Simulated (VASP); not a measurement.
These are PBE GGA, VASP's PBE PAW potentials (set 64) (plane waves; VASP 6.6.1) values and carry that method's errors.

VASP input:

### INCAR
```
SYSTEM  =  Ba
SIGMA  =  0.1   ! width (eV)
ISMEAR  =  1
LWAVE  =  .FALSE.
ALGO  =  Normal   ! blocked Davidson
LMAXMIX  =  4
LREAL  =  .FALSE.   ! projection in real space or not
LASPH  =  .TRUE.
EDIFF  =  1E-6   ! SCF stop (eV)
ENCUT  =  300
NELM  =  100   ! most electronic steps
ISIF  =  2   ! forces and stress, cell fixed
LCHARG  =  .FALSE.
GGA  =  PE   ! PBE
PREC  =  Accurate
```

**POSCAR**
```
Ba
1
   -2.5579860000     2.4435340000     2.5203420000
    2.5579860000    -2.4435340000     2.5203420000
    2.5579860000     2.4435340000    -2.5203420000
Ba
1
Direct
  0.0000000000   0.0000000000   0.0000000000
```

### KPOINTS
```
Automatic mesh
0
Gamma
9 9 9
0 0 0
```

POTCAR, in this order: Ba_sv (PBE.64 set). Program: vasp_std.

What VASP printed:

**OSZICAR**
```
       N       E                     dE             d eps       ncg     rms          rms(c)
DAV:   1     0.424552381013E+02    0.42455E+02   -0.32296E+03  2250   0.582E+02
DAV:   2    -0.285378071088E+00   -0.42741E+02   -0.42254E+02  2589   0.131E+02
DAV:   3    -0.186941133891E+01   -0.15840E+01   -0.15563E+01  2981   0.274E+01
DAV:   4    -0.190520673069E+01   -0.35795E-01   -0.35772E-01  3553   0.352E+00
DAV:   5    -0.190544054611E+01   -0.23382E-03   -0.23378E-03  3149   0.198E-01    0.164E+00
DAV:   6    -0.190522711367E+01    0.21343E-03   -0.24984E-03  3002   0.561E-01    0.979E-01
DAV:   7    -0.190571823416E+01   -0.49112E-03   -0.55089E-03  2549   0.834E-01    0.399E-02
DAV:   8    -0.190588811886E+01   -0.16988E-03   -0.33856E-04  3658   0.121E-01    0.281E-02
DAV:   9    -0.190589701159E+01   -0.88927E-05   -0.72200E-06  2961   0.260E-02    0.788E-03
DAV:  10    -0.190589819118E+01   -0.11796E-05   -0.50550E-06  3011   0.160E-02    0.142E-03
DAV:  11    -0.190589765815E+01    0.53303E-06   -0.27283E-07  1444   0.509E-03
   1 F= -.19058977E+01 E0= -.19055364E+01  d E =-.108385E-02
```

### OUTCAR
```
------------------------ aborting loop because EDIFF is reached ----------------------------------------
  FORCE on cell =-STRESS in cart. coord.  units (eV):
  Direction    XX          YY          ZZ          XY          YZ          ZX
  --------------------------------------------------------------------------------------
  Total        0.0137844      0.0834713      0.0269785      0.0000000      0.0000000      0.0000000
  in kB        0.3504796      2.1223255      0.6859508      0.0000000      0.0000000      0.0000000
  external PRESSURE =       1.0529186 kB  Pullay stress =       0.0000000 kB
  volume of cell :       63.01
      direct lattice vectors                 reciprocal lattice vectors
    -2.557986000  2.443534000  2.520342000     0.000000000  0.204621667  0.198385775
     2.557986000 -2.443534000  2.520342000     0.195466277  0.000000000  0.198385775
     2.557986000  2.443534000 -2.520342000     0.195466277  0.204621667  0.000000000
 POSITION                                       TOTAL-FORCE (eV/Angst)
 -----------------------------------------------------------------------------------
      0.00000      0.00000      0.00000        -0.000000      0.000000      0.000000
 -----------------------------------------------------------------------------------
    total drift:                                0.000000      0.000000      0.000000
  FREE ENERGIE OF THE ION-ELECTRON SYSTEM (eV)
  ---------------------------------------------------
  free  energy   TOTEN  =        -1.9058976581 eV

  energy  without entropy=       -1.9048138045  energy(sigma->0) =       -1.90553637
```
(Selected blocks of OUTCAR.)

Where a cut-off is too low, the stress carries a Pulay error, which pulls relaxed volumes low; this one run doesn't show how large it is here.

The crystal is bcc Ba with its cell strained to body-centred orthorhombic (Immm), so the stress differs along the three axes. The cell was not relaxed at this level. The run is one of a series of settings (ENCUT = 300 against the base run), some of them coarse on purpose.
